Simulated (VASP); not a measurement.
Method: PBEsol GGA, VASP's PBE PAW potentials (set 64) (plane waves; VASP 6.6.1).

Input for VASP

**INCAR**
```
! general
SYSTEM =PbS
PREC   =Accurate
ENCUT  =500
LREAL  =F
LASPH  =T

! electronic loop
EDIFF  =1E-6
NELM   =100
ALGO   =Normal
LMAXMIX=4

! smearing
ISMEAR =0
SIGMA  =0.05

! functional
GGA    =PS

! ions
IBRION =2
NSW    =40
ISIF   =3
EDIFFG =-0.02
PSTRESS=450

! output
LWAVE  =F
LCHARG =F
```

File POSCAR:
```
PbS
1
   -0.0000000000     2.6188307002     2.6188307002
    2.6188307002    -0.0000000000     2.6188307002
    2.6188307002     2.6188307002    -0.0000000000
Pb S
1 1
Direct
  0.0000000000   0.0000000000   0.0000000000
  0.5000000000   0.5000000000   0.5000000000
```

File KPOINTS:
```
Automatic mesh
0
gamma
9 9 9
```

POTCAR, in this order: Pb_d S (PBE.64 set). Program: vasp_std.

What VASP printed:

### OUTCAR
```
 ion  position               nearest neighbor table
   1  0.000  0.000  0.000-   2 2.62   2 2.62   2 2.62   2 2.62   2 2.62   2 2.62
   2  0.500  0.500  0.500-   1 2.62   1 2.62   1 2.62   1 2.62   1 2.62   1 2.62
  LATTYP: Found a face centered cubic cell.
 ALAT       =     5.2376614004
 Subroutine PRICEL returns:
 Original cell was already a primitive cell.
 Subroutine GETGRP returns: Found 48 space group operations
The static configuration has the point symmetry O_h .
The dynamic configuration has the point symmetry O_h .
 Subroutine INISYM returns: Found 48 space group operations
 Subroutine IBZKPT returns following result:
 Found     35 irreducible k-points:

 Following reciprocal coordinates:
            Coordinates               Weight
  0.000000  0.000000  0.000000      1.000000
  0.111111  0.000000  0.000000      8.000000
  0.222222  0.000000  0.000000      8.000000
  0.333333  0.000000  0.000000      8.000000
  0.444444  0.000000  0.000000      8.000000
  0.111111  0.111111  0.000000      6.000000
  0.222222  0.111111  0.000000     24.000000
  0.333333  0.111111  0.000000     24.000000
  0.444444  0.111111  0.000000     24.000000
 -0.444444  0.111111  0.000000     24.000000
 -0.333333  0.111111  0.000000     24.000000
 -0.222222  0.111111  0.000000     24.000000
 -0.111111  0.111111  0.000000     12.000000
  0.222222  0.222222  0.000000      6.000000
  0.333333  0.222222  0.000000     24.000000
  0.444444  0.222222  0.000000     24.000000
 -0.444444  0.222222  0.000000     24.000000
 -0.333333  0.222222  0.000000     24.000000
 -0.222222  0.222222  0.000000     12.000000
  0.333333  0.333333  0.000000      6.000000
  0.444444  0.333333  0.000000     24.000000
 -0.444444  0.333333  0.000000     24.000000
 -0.333333  0.333333  0.000000     12.000000
  0.444444  0.444444  0.000000      6.000000
 -0.444444  0.444444  0.000000     12.000000
  0.333333  0.222222  0.111111     24.000000
  0.444444  0.222222  0.111111     48.000000
 -0.444444  0.222222  0.111111     48.000000
  0.444444  0.333333  0.111111     24.000000
 -0.444444  0.333333  0.111111     48.000000
 -0.333333  0.333333  0.111111     48.000000
 -0.222222  0.333333  0.111111     24.000000
 -0.444444  0.444444  0.111111     24.000000
 -0.333333  0.444444  0.111111     24.000000
 -0.333333  0.444444  0.222222     24.000000
   k-points           NKPTS =     35   k-points in BZ     NKDIM =     35   number of bands    NBANDS=     14
   number of dos      NEDOS =    301   number of ions     NIONS =      2
   total plane-waves  NPLWV =  21952
   dimension x,y,z NGX =    28 NGY =   28 NGZ =   28
   dimension x,y,z NGXF=    56 NGYF=   56 NGZF=   56
   ions per type =               1   1
   PREC   = accura    normal or accurate (medium, high low for compatibility)
   ISTART =      0    job   : 0-new  1-cont  2-samecut
   ICHARG =      2    charge: 1-file 2-atom 10-const
   ISPIN  =      1    spin polarized calculation?
   LNONCOLLINEAR =      F non collinear calculations
   LSORBIT =      F    spin-orbit coupling
   INIWAV =      1    electr: 0-lowe 1-rand  2-diag
   ENCUT  =  500.0 eV  36.75 Ry    6.06 a.u.   6.75  6.75  6.75*2*pi/ulx,y,z
   NELM   =    100;   NELMIN=  2; NELMDL= -5     # of ELM steps
   EDIFF  = 0.1E-05   stopping-criterion for ELM
   LREAL  =      F    real-space projection
   NLSPLINE    = F    spline interpolate recip. space projectors
   LMAXMIX     =    4 max onsite mixed and CHGCAR
   VOSKOWN=      0    Vosko Wilk Nusair interpolation
   EDIFFG = -.2E-01   stopping-criterion for IOM
   NSW    =     40    number of steps for IOM
   NBLOCK =      1;   KBLOCK =     40    inner block; outer block
   IBRION =      2    ionic relax: 0-MD 1-quasi-New 2-CG
...
```

**OSZICAR**
```
       N       E                     dE             d eps       ncg     rms          rms(c)
DAV:   1     0.159586673060E+03    0.15959E+03   -0.10111E+04   986   0.164E+03
DAV:   2     0.348061393540E+01   -0.15611E+03   -0.15207E+03  1058   0.381E+02
DAV:   3    -0.788676959546E+01   -0.11367E+02   -0.10975E+02  1294   0.104E+02
DAV:   4    -0.811102138660E+01   -0.22425E+00   -0.22419E+00  1096   0.159E+01
DAV:   5    -0.811940510000E+01   -0.83837E-02   -0.83835E-02  1454   0.310E+00    0.114E+01
DAV:   6    -0.786053795989E+01    0.25887E+00   -0.56549E-01  1390   0.101E+01    0.711E+00
DAV:   7    -0.784616552355E+01    0.14372E-01   -0.17988E-01  1300   0.341E+00    0.194E+00
DAV:   8    -0.784302169645E+01    0.31438E-02   -0.25490E-02  1376   0.220E+00    0.482E-01
DAV:   9    -0.784294136803E+01    0.80328E-04   -0.15895E-03  1260   0.523E-01    0.180E-01
DAV:  10    -0.784294497328E+01   -0.36053E-05   -0.19318E-04  1286   0.166E-01    0.205E-02
DAV:  11    -0.784294412533E+01    0.84795E-06   -0.22339E-05  1460   0.566E-02    0.104E-02
DAV:  12    -0.784294393877E+01    0.18656E-06   -0.19434E-06  1098   0.153E-02
   1 F= 0.22461972E+01 E0= 0.22461981E+01  d E =0.224620E+01
```

### OUTCAR
```
------------------------ aborting loop because EDIFF is reached ----------------------------------------
  FORCE on cell =-STRESS in cart. coord.  units (eV):
  Direction    XX          YY          ZZ          XY          YZ          ZX
  --------------------------------------------------------------------------------------
  Total       10.1122311     10.1122311     10.1122311      0.0000000      0.0000000     -0.0000000
  in kB      451.0298691    451.0298691    451.0298691      0.0000000      0.0000000     -0.0000000
  external PRESSURE =       1.0298691 kB  Pullay stress =     450.0000000 kB
  volume of cell :       35.92
      direct lattice vectors                 reciprocal lattice vectors
     0.000000000  2.618830700  2.618830700    -0.190924904  0.190924904  0.190924904
     2.618830700  0.000000000  2.618830700     0.190924904 -0.190924904  0.190924904
     2.618830700  2.618830700  0.000000000     0.190924904  0.190924904 -0.190924904
  FREE ENERGIE OF THE ION-ELECTRON SYSTEM (eV)
  ---------------------------------------------------
  free  energy   TOTEN  =        -7.8429439388 eV

  energy  without entropy=       -7.8429421444  energy(sigma->0) =       -7.84294304
  enthalpy is  TOTEN    =         2.2461971979 eV   P V=       10.0891411367

 reached required accuracy - stopping structural energy minimisation
```
(Selected blocks of OUTCAR.)

The compound is PbS in the rock salt structure. It was relaxed first under an external pressure of 45 GPa.
